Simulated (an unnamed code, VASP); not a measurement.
# Cross-check of AlN between VASP and the unnamed code

One calculation is typed for both programs; each brings its own data sets. How far apart do they land? The cell is taken from a series of runs on this material, whose earlier steps may have relaxed, scaled, displaced or heated it; both programs get it as it stands.

Program: the unnamed code. Level of theory: plane waves, with VASP 6.6.1 beside it; PBEsol. Results are calculated unless marked as measured.

## (1) Set-up

It takes space group Fm-3m (No. 225, cubic). The conventional cell has a = 4.050 Å, b = 4.050 Å, c = 4.050 Å, α = 90.00°, β = 90.00°, γ = 90.00°. Nearest to Al lie 6 N at 2.02 Å. Nearest to N lie 6 Al at 2.02 Å. Farther neighbours and most contacts between anions are not listed.

Structure file:

```xyz
2
Lattice="0.0000 2.0250 2.0250 2.0250 0.0000 2.0250 2.0250 2.0250 0.0000" Properties=species:S:1:pos:R:3 pbc="T T T"
Al    0.0000    0.0000    0.0000
N     2.0250    2.0250    2.0250
```

## (2) VASP: relaxation of cell and atoms, PBEsol

The relaxed volume is the usual yardstick between codes: in a stiff, nearly cubic crystal its relative difference is about their pressure difference at one cell divided by the bulk modulus.

Lines of VASP's logs that name or quote its potential files are left out.

Input file INCAR:

```
SYSTEM = AlN
PREC = Accurate
ENCUT = 600
EDIFF = 1E-07
NELM = 120
ISMEAR = -1
SIGMA = 0.02
LREAL = .FALSE.
ALGO = Normal
GGA = PS
NBANDS = 10
LORBIT = 11
LWAVE = .FALSE.
LCHARG = .FALSE.
ISIF = 3
IBRION = 2
NSW = 80
EDIFFG = -0.005
LASPH = .TRUE.
GGA_COMPAT = .FALSE.
NELMIN = 4
EFERMI = MIDGAP
```

Input file POSCAR:

```
AlN
1.0
    0.0000000000      2.0250000000      2.0250000000
    2.0250000000      0.0000000000      2.0250000000
    2.0250000000      2.0250000000      0.0000000000
Al N
1 1
Direct
    0.0000000000      0.0000000000      0.0000000000
    0.5000000000      0.5000000000      0.5000000000
```

Input file KPOINTS:

```
Automatic mesh
0
Gamma
12 12 12
0 0 0
```

The projector-augmented-wave data sets are Al and N (PBE family, release 64).

The run is started by

```
$ mpirun -np 1 vasp_std
```

Numbers of over 12 decimals in the logs are rounded to 6 here.

The log of the run:

```text
[banner, memory and clock lines left out]
running    1 mpi-ranks, on    1 nodes
 distrk:  each k-point on    1 cores,    1 groups
 distr:  one band on    1 cores,    1 groups

 POSCAR found type information on POSCAR AlN
 POSCAR found :  2 types and       2 ions
|                                                                             |
|               ----> ADVICE to this user running VASP <----                  |
|                                                                             |
|     You enforced a specific xc type in the INCAR file but a different       |
|     [... a line on the potential file left out ...]
|     I HOPE YOU KNOW WHAT YOU ARE DOING!                                     |
|                                                                             |

 LDA part: xc-table for (Slater+PW92), standard interpolation
 POSCAR, INCAR and KPOINTS ok, starting setup
 FFT: planning ... GRIDC
 FFT: planning ... GRID_SOFT
 FFT: planning ... GRID
 WAVECAR not read
 entering main loop
       N       E                     dE             d eps       ncg     rms          rms(c)
DAV:   1     0.140877140747E+02    0.14088E+02   -0.45258E+03  1450   0.790E+02
DAV:   2    -0.161780580584E+02   -0.30266E+02   -0.28680E+02  1794   0.164E+02
DAV:   3    -0.170574491843E+02   -0.87939E+00   -0.87787E+00  1744   0.273E+01
DAV:   4    -0.170609494577E+02   -0.35003E-02   -0.35001E-02  1654   0.176E+00
DAV:   5    -0.170609784828E+02   -0.29025E-04   -0.29025E-04  1678   0.158E-01    0.725E+00
DAV:   6    -0.154909603729E+02    0.15700E+01   -0.69824E+00  1662   0.157E+01    0.271E+00
DAV:   7    -0.154641569446E+02    0.26803E-01   -0.15064E-01  1624   0.305E+00    0.172E+00
DAV:   8    -0.154508471961E+02    0.13310E-01   -0.13013E-02  1484   0.123E+00    0.318E-01
DAV:   9    -0.154506247523E+02    0.22244E-03   -0.10471E-03  1724   0.220E-01    0.151E-01
DAV:  10    -0.154506463179E+02   -0.21566E-04   -0.55375E-05  1642   0.595E-02    0.329E-02
DAV:  11    -0.154506435877E+02    0.27303E-05   -0.73162E-06  1698   0.178E-02    0.557E-03
DAV:  12    -0.154506434043E+02    0.18339E-06   -0.30652E-07  1474   0.512E-03    0.973E-04
DAV:  13    -0.154506433953E+02    0.89933E-08   -0.28279E-09   842   0.469E-04
   1 F= -.15450643E+02 E0= -.15450643E+02  d E =-.154506E+02
 curvature:   0.00 expect dE= 0.000E+00 dE for cont linesearch  0.000E+00
 trial: gam= 0.00000 g(F)=  0.751E-62 g(S)=  0.107E-02 ort = 0.000E+00 (trialstep = 0.100E+01)
 search vector abs. value=  0.107E-02
 bond charge predicted
       N       E                     dE             d eps       ncg     rms          rms(c)
DAV:   1    -0.154522144544E+02   -0.15711E-02   -0.39428E-02  1470   0.158E+00    0.279E-01
DAV:   2    -0.154506990345E+02    0.15154E-02   -0.67712E-03  1540   0.541E-01    0.678E-02
DAV:   3    -0.154506768740E+02    0.22161E-04   -0.21926E-04  1540   0.129E-01    0.215E-02
DAV:   4    -0.154506680237E+02    0.88503E-05   -0.59333E-06  1526   0.194E-02    0.101E-02
DAV:   5    -0.154506667305E+02    0.12932E-05   -0.10776E-06  1530   0.813E-03    0.484E-03
DAV:   6    -0.154506667722E+02   -0.41670E-07   -0.69878E-09   796   0.802E-04
   2 F= -.15450667E+02 E0= -.15450667E+02  d E =-.233769E-04
 trial-energy change:   -0.000023  1 .order   -0.000014   -0.001068    0.001040
 step:   0.5133(harm=  0.5066)  dis= 0.00000  next Energy=   -15.450919 (dE=-0.275E-03)
 bond charge predicted
       N       E                     dE             d eps       ncg     rms          rms(c)
DAV:   1    -0.154512881677E+02   -0.62144E-03   -0.92957E-03  1466   0.763E-01    0.136E-01
DAV:   2    -0.154509251298E+02    0.36304E-03   -0.16214E-03  1536   0.264E-01    0.326E-02
DAV:   3    -0.154509206907E+02    0.44391E-05   -0.50890E-05  1530   0.622E-02    0.104E-02
DAV:   4    -0.154509188488E+02    0.18419E-05   -0.13962E-06  1516   0.939E-03    0.483E-03
DAV:   5    -0.154509184901E+02    0.35866E-06   -0.25198E-07  1478   0.392E-03    0.235E-03
DAV:   6    -0.154509184659E+02    0.24217E-07   -0.17400E-09   748   0.397E-04
   3 F= -.15450918E+02 E0= -.15450918E+02  d E =-.275071E-03
 curvature:  -0.25 expect dE=-0.253E-08 dE for cont linesearch -0.253E-08
 trial: gam= 0.00000 g(F)=  0.622E-61 g(S)=  0.999E-08 ort =-0.327E-05 (trialstep = 0.903E+00)
 search vector abs. value=  0.101E-07
 reached required accuracy - stopping structural energy minimisation
```

Parts of OUTCAR (step 2):

```text
ion  position               nearest neighbor table
   1  0.000  0.000  0.000-   2 2.02   2 2.02   2 2.02   2 2.02   2 2.02   2 2.02
   2  0.500  0.500  0.500-   1 2.02   1 2.02   1 2.02   1 2.02   1 2.02   1 2.02

  LATTYP: Found a face centered cubic cell.
 ALAT       =     4.0500000000

 Subroutine GETGRP returns: Found 48 space group operations
 (whereof 48 operations were pure point group operations)

The static configuration has the point symmetry O_h .

 Found     72 irreducible k-points:

   k-points           NKPTS =     72   k-points in BZ     NKDIM =     72   number of bands    NBANDS=     10

   dimension x,y,z NGX =    24 NGY =   24 NGZ =   24
   dimension x,y,z NGXF=    48 NGYF=   48 NGZF=   48

   ENCUT  =  600.0 eV  44.10 Ry    6.64 a.u.   5.72  5.72  5.72*2*pi/ulx,y,z

   NELECT =       8.0000    total number of electrons

 k-points in reciprocal lattice and weights: Automatic mesh
   0.00000000  0.00000000  0.00000000       0.001
   0.08333333  0.00000000  0.00000000       0.005
   0.16666667  0.00000000  0.00000000       0.005
   0.25000000  0.00000000  0.00000000       0.005
   0.33333333  0.00000000  0.00000000       0.005
   0.41666667  0.00000000  0.00000000       0.005
   0.50000000  0.00000000  0.00000000       0.002
   0.08333333  0.08333333  0.00000000       0.003
   0.16666667  0.08333333  0.00000000       0.014
[...]
-0.33333333  0.50000000  0.16666667       0.007
  -0.25000000  0.50000000  0.25000000       0.003

 average (electrostatic) potential at core
       1 -68.8508       2 -57.0046

 E-fermi :  12.1558

 k-point     1 :       0.0000    0.0000    0.0000
  band No.  band energies     occupation
      1      -7.6662      2.00000
      2       9.8806      2.00000
      3       9.8806      2.00000
      4       9.8806      2.00000
      5      15.5441      0.00000
      6      21.9049      0.00000
      7      21.9049      0.00000
      8      21.9049      0.00000
      9      26.9827      0.00000
    ...

 k-point     2 :       0.0833    0.0000    0.0000
  band No.  band energies     occupation
      1      -7.5225      2.00000
      2       9.1431      2.00000
      3       9.7930      2.00000
      4       9.7930      2.00000
      5      16.0088      0.00000
      6      21.2003      0.00000
      7      22.1249      0.00000
      8      22.1249      0.00000
      9      26.2607      0.00000
    ...

 k-point     3 :       0.1667    0.0000    0.0000
  band No.  band energies     occupation
      1      -7.1001      2.00000
      2       7.4752      2.00000
      3       9.5668      2.00000
      4       9.5668      2.00000
      5      16.6847      0.00000
      6      20.5040      0.00000
      7      22.4528      0.00000
      8      22.4528      0.00000
      9      25.3383      0.00000
    ...

  Total        0.0003715      0.0003715      0.0003715     -0.0000000     -0.0000000      0.0000000
  in kB        0.0360027      0.0360027      0.0360027     -0.0000000     -0.0000000      0.0000000
  external PRESSURE =       0.0360027 kB  Pullay stress =       0.0000000 kB

  energy-cutoff  :      600.00
  volume of cell :       16.53
      direct lattice vectors                 reciprocal lattice vectors
     0.000000000  2.021953947  2.021953947    -0.247285553  0.247285553  0.247285553
     2.021953947  0.000000000  2.021953947     0.247285553 -0.247285553  0.247285553
     2.021953947  2.021953947 -0.000000000     0.247285553  0.247285553 -0.247285553

 POSITION                                       TOTAL-FORCE (eV/Angst)
 -----------------------------------------------------------------------------------
      0.00000      0.00000      0.00000        -0.000000     -0.000000      0.000000
      2.02195      2.02195      2.02195         0.000000      0.000000     -0.000000
 -----------------------------------------------------------------------------------
    total drift:                               -0.000000     -0.000000      0.000000

  FREE ENERGIE OF THE ION-ELECTRON SYSTEM (eV)
  ---------------------------------------------------
  free  energy   TOTEN  =       -15.4509184659 eV

  energy  without entropy=      -15.4509184659  energy(sigma->0) =      -15.45091847

 reached required accuracy - stopping structural energy minimisation

 total charge
# of ion       s       p       d       tot
------------------------------------------
    1        0.319   0.408   0.000   0.727
    2        1.210   2.633   0.000   3.843
--------------------------------------------------
tot          1.529   3.041   0.000   4.570

[... 3 further parts left out ...]
```

CONTCAR:

```
AlN
   1.00000000000000
     0.0000000000000000    2.0219539473037642    2.0219539473037642
     2.0219539473037642    0.0000000000000000    2.0219539473037642
     2.0219539473037642    2.0219539473037642   -0.0000000000000000
  Al              N
     1     1
Direct
     0.0000000000000000    0.0000000000000000    0.0000000000000000
     0.5000000000000000    0.5000000000000000    0.5000000000000000
```

## (3) the unnamed code: relaxation of cell and atoms, PBEsol

The unnamed code runs on its PAW soft_1 files.

The same cell, functional, mesh and smearing now go to the unnamed code.

Input file input.yaml:

```yaml
crystal:
  lattice:
    - [0.0, 2.025, 2.025]
    - [2.025, 0.0, 2.025]
    - [2.025, 2.025, 0.0]
  atoms:
    - { symbol: Al, position: [0.0, 0.0, 0.0] }
    - { symbol: "N", position: [0.5, 0.5, 0.5] }
kpoints:
  mp_grid: { grid: [12, 12, 12] }
scf:
  occupations: { method: fermi_dirac, width: 0.02 }
hamiltonian:
  xc: pbesol
  pseudopotentials: { kind: paw, paw: { folder: soft_1 }, xc_functional: pbe }
basis:
  ecutwfc: 600
output:
  forces: true
  stress: true
relax:
  f_tol: 0.005
  max_steps: 70
  cell: { stress_tol: 0.02, p_target: 0 }
```

The run is started by

```
$ dft run input.yaml --threads 8 --pin off --max-ram 18432MiB --backend cpu --events-out ev --progress --plain --runs-dir out
```

The log of the run:

```text
Engine: dft, aarch64-unknown-linux-gnu
Pseudopotentials: kind: paw
Pseudopotential: Al, paw, valence charge 3, recommended cutoff 420 eV (normal), soft_1/Al.paw
Pseudopotential: N, paw, valence charge 5, recommended cutoff 420 eV (normal), soft_1/N.paw
Functional definition: PBEsol
  exchange = pbesol_x
  correlation = pbesol_c
Crystal: 2 atoms, lattice volume = 16.608 Å³
Basis set: ecut = 600 eV, 537 PW (Γ), exchange–correlation on 48×48×48 points (8 copies of the dense FFT grid, shifted against one another)
Bands: 8, of which v1, the nominal top of the filled ones, is band 4 counted from 1 (3 counted from 0)
Symmetry: 48 space group operations
Space group: Fm-3m (ITA 225), of the structure as read, at distance tolerance 2.6e-5 Å
k-points: 72 of 1728
Non-local potential: Al, projectors of the file, l = 0: 2, l = 1: 2, l = 2: 1
Non-local potential: N, projectors of the file, l = 0: 2, l = 1: 2, l = 2: 1
PAW form: soft (Blöchl's): semilocal exchange-correlation on the pseudo side does not see the compensation charge
PAW frozen core: Al, regenerated for the run's functional, and the local potential with it (the file was generated under x = pbe(κ = 0.804, μ = 0.219515), c = pbe(β = 0.066725))
PAW frozen core: N, regenerated for the run's functional, and the local potential with it (the file was generated under x = pbe(κ = 0.804, μ = 0.219515), c = pbe(β = 0.066725))
PAW one-centre angular grid: Al, 110 points (default); XC on 64 Gauss nodes
PAW one-centre angular grid: N, 110 points (default); XC on 64 Gauss nodes
Initial density: superposition of atomic densities (chi_scale 0.1, normalization cell, long waves kept (reshape's long-wave potential 0.00 eV rms))
Initial wavefunctions: pseudopotential atomic-orbital guess
Functional: x = pbesol(κ = 0.804, μ = 0.123457), c = pbesol(β = 0.046)
SCF iter   1: F=—  HF=-906.719214 eV  |F-HF|=—  |Δ(HF+E_count)|=         —  Δρ=1.23e-1  dr2=2.87e0  ethr=3.10e-3  ⟨swp⟩=4.4  Hψ=3937  notcnv=0
preconditioner: auto → none  [insulator: Δε(μ)=6.401 eV  Ē_g=17.471 eV  σ=0.020 eV  W_gap=1.00  n_scr=0 (ndim 8)  ℏωp=25.8 eV  f_vac=0.000  D(μ)=0.00/eV (n_scr^D=0)  ε∞_Penn≈3.2]
SCF iter   2: F=—  HF=-905.868501 eV  |F-HF|=—  |Δ(HF+E_count)|=   8.51e-1  Δρ=6.08e-2  dr2=3.20e-1  ethr=3.10e-3  ⟨swp⟩=2.8  Hψ=1823  notcnv=0
SCF iter   3: F=—  HF=-905.771662 eV  |F-HF|=—  |Δ(HF+E_count)|=   9.68e-2  Δρ=2.02e-2  dr2=3.32e-2  ethr=3.10e-3  ⟨swp⟩=2.4  Hψ=1155  notcnv=0
SCF iter   4: F=—  HF=-905.759405 eV  |F-HF|=—  |Δ(HF+E_count)|=   1.23e-2  Δρ=7.34e-4  dr2=5.08e-5  ethr=4.15e-4  ⟨swp⟩=2.0  Hψ=888  notcnv=0
SCF iter   5: F=—  HF=-905.759404 eV  |F-HF|=—  |Δ(HF+E_count)|=   1.22e-6  Δρ=1.24e-4  dr2=9.50e-7  ethr=6.34e-7  ⟨swp⟩=2.0  Hψ=856  notcnv=0
SCF iter   6: F=-905.759404 eV  HF=-905.759404 eV  |F-HF|=7.86e-10  |Δ(HF+E_count)|=   3.91e-8  Δρ=5.98e-6  dr2=2.37e-9  ethr=1.25e-9  ⟨swp⟩=4.0  Hψ=1690  notcnv=0
SCF 1 converged in 6 iterations: F = -905.759404 eV  dr2 = 2.37e-9
  greatest PAW one-centre occupation: 0.783 electrons in one spin orbital (limit 2), on the N atom at site 1 (counted from 0), in its partial waves of l = 0
relax step   1: F+E_penalty+E_count = -905.75940424 eV  Δ(F+E_penalty+E_count) = +0.000e0 eV  max|allowed force component| = 3.570e-29 eV/Å  Δτ_max = 0.0000 Å  P = -1.055 GPa  Ω = 16.608 Å³  (6 SCF iters, dr2 threshold 1.00e-7 eV, accepted)
[...]
relax step   2: F+E_penalty+E_count = -905.75956485 eV  Δ(F+E_penalty+E_count) = -1.606e-4 eV  max|allowed force component| = 2.284e-30 eV/Å  Δτ_max = 0.0000 Å  P = -0.566 GPa  Ω = 16.576 Å³  energy of the carried Pulay correction = +2.071e-6 eV  (4 SCF iters, dr2 threshold 2.00e-7 eV, accepted)
[...]
relax step   3: F+E_penalty+E_count = -905.75963082 eV  Δ(F+E_penalty+E_count) = -6.597e-5 eV  max|allowed force component| = 3.895e-30 eV/Å  Δτ_max = 0.0000 Å  P = +0.004 GPa  Ω = 16.540 Å³  energy of the carried Pulay correction = +4.466e-6 eV  (4 SCF iters, dr2 threshold 2.00e-7 eV, accepted)
[...]
relax step   4: F+E_penalty+E_count = -905.75962713 eV  Δ(F+E_penalty+E_count) = +3.691e-6 eV  max|allowed force component| = 4.059e-30 eV/Å  Δτ_max = 0.0000 Å  P = +0.003 GPa  Ω = 16.540 Å³  stress off target by 3.38e-3 GPa  SCF on the basis re-selected at this cell (its energy is not comparable with the rows above)  (3 SCF iters)
basis re-selected at this cell: Δ(F+E_penalty+E_count) = +3.691e-6 eV, ΔP = -0.000 GPa vs the last step (what re-selecting the basis moved, of the pressure what is left beyond the Pulay correction that the steps carried, after the strain that the cell walked since its last selection, with what the two solves' SCF thresholds leave and, on support functions, any second-order correction that the steps lacked; it is no m [...]
SCF converged after 3 iterations
Free energy (F): -905.759627 eV
Harris-Foulkes:  -905.759627 eV  (|F-HF|=1.25e-12)
Internal energy: -905.759627 eV  (E = F + TS)
E sigma→0 (E₀):  -905.759627 eV
Fermi energy:    13.399154 eV
--- Per-component energies (eV) ---
  E_band       = 37.946085
  E_kinetic    = 159.596168
  E_local      = -154.778781  (includes V_loc(G=0)·N_el)
  E_nonlocal   = 43.716803
  E_hartree    = 60.910670
  E_xc         = -99.471430
  E_vxc        = -108.549751  (∫ρ·V_xc dr)
  E_paw        = -580.085014  (= ΣΔE_a)
  E_vpaw       = -23.859691  (= ΣTr[D̂ρ^β])
  E_aug_tail   = 0.000012  (compensation charges beyond the density's cutoff)
  E_ewald      = -335.695294
  E_core_change = 0.047238  (= ΣΔE_core)
  E_smearing   = -0.000000  (= −TS)
  E_closure    = 0.000000  (closes the sum)
  Σ components = -905.759627   (vs F -905.759627, Δ=0.00e0)
--- Forces (eV/Å), atoms counted from 1 ---
  atom   1  Al    -0.00000000     0.00000000    -0.00000000
  atom   2  N      0.00000000    -0.00000000    -0.00000000
  max |Σ_I F_I| component: 7.66e-30 eV/Å
--- Stress (GPa, compression-positive) ---
        0.003377      -0.000000      -0.000000
       -0.000000       0.003377      -0.000000
       -0.000000      -0.000000       0.003377
  P = ⅓ Tr σ = 0.0034 GPa (0.034 kbar)
--- Relaxed structure (3 steps of the walk, 3 accepted, 1 SCFs on fresh bases) ---
  F+E_penalty+E_count = -905.75962713 eV   max|allowed force component| = 4.059e-30 eV/Å   (the final SCF, on the basis selected at the relaxed cell)
  cell:  # Å, volume = 16.5401 Å³
    - [0, 2.022255, 2.022255]
    - [2.022255, 0, 2.022255]
    - [2.022255, 2.022255, 0]
  atoms:
    - { symbol: Al, position: [0, 0, 0] }
    - { symbol: N, position: [0.5, 0.5, 0.5] }
```

Wall time 1.8 s (8 threads of Arm Neoverse V1, shared host); peak memory 0.3 GiB.

## (4) Differences

Known differences besides the potentials themselves: the unnamed code makes its cores anew for this functional, VASP keeps those of its PBE data sets; the unnamed code adds a Pulay correction to the stress that steers its cell, VASP none. Total energies have different zeros and are not compared.

The two programs side by side:

```csv
quantity,unnamed code,VASP,difference
volume (Å³),16.54,16.53,+0.04 %
"edge a after relaxation, in the typed setting (Å)",2.860,2.860,+0.01 %
```

## (5) Outcome

- difference in volume (relaxation of cell and atoms, PBEsol): 0.045 %

**Reading.** The difference in volume is 0.045 % (relaxation of cell and atoms, PBEsol), within the 1.2 % picked in this series as the mark of a large difference, as far as the stopping tolerances let one tell. Such differences can come from data sets, numerical settings and the points named under the comparisons, not from the functional's error against experiment.

[Lines on the potential files, build, host, timing and source positions are cut from VASP's logs without a mark.]

[Logs are printed without paths, hosts, clocks, repeated set-up lines and the standing remarks that a program may print on its own settings, such as how far it seeks lower states.]

[Hosts, paths, dates, database ids (printed as entryN), source tags and the programs' standing remarks are cut or masked in the printed files.]

[VASP runs that did not converge can be left out without a line of their own.]
